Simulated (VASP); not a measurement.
Computed with rev-vdW-DF2, VASP's PBE PAW potentials (set 64) (plane waves; VASP 6.6.1).

The input files of a VASP run:

**KPOINTS**
```
Automatic mesh
0
Gamma
6 6 3
0 0 0
```

File POSCAR:
```
PbI2
1
    2.2905643058    -3.9673739166     0.0000000000
    2.2905643058     3.9673739166     0.0000000000
    0.0000000000     0.0000000000     7.0288261721
Pb I
1 2
Direct
  0.0000000000   0.0000000000   0.0000000000
  0.3333330000   0.6666670000   0.2687932092
  0.6666670000   0.3333330000   0.7312067908
```

**INCAR**
```
! general
SYSTEM    =  PbI2
PREC      =  Accurate
ENCUT     =  520
LREAL     =  .False.
LASPH     =  .True.

! electronic loop
EDIFF     =  1E-7
NELM      =  100
ALGO      =  Normal
LMAXMIX   =  4

! smearing
ISMEAR    =  0
SIGMA     =  0.05

! functional
GGA       =  MK
LUSE_VDW  =  .True.
AGGAC     =  0.0
PARAM1    =  0.1234568
PARAM2    =  0.7114
ZAB_VDW   =  -1.8867

! ions
IBRION    =  2
NSW       =  30
ISIF      =  4
EDIFFG    =  -0.01

! output
LWAVE     =  .False.
LCHARG    =  .False.
```

POTCAR, in this order: Pb_d I (PBE.64 set). Program: vasp_std.

**Question.** What will the output report for the number of irreducible k-points (NKPTS), largest plane-wave count, number of space-group operations, FFT grid (NGX, NGY, NGZ)?

**Answer.** 
```json
{
  "number of irreducible k-points (NKPTS)": "17",
  "largest_plane_wave_count": "3459",
  "number_of_space_group_operations": "12",
  "FFT grid (NGX, NGY, NGZ)": "36 × 36 × 54"
}
```

The compound is PbI2 in the 1T layered structure. This run relaxes it. Symmetry was kept, so distortions that lower it aren't found.
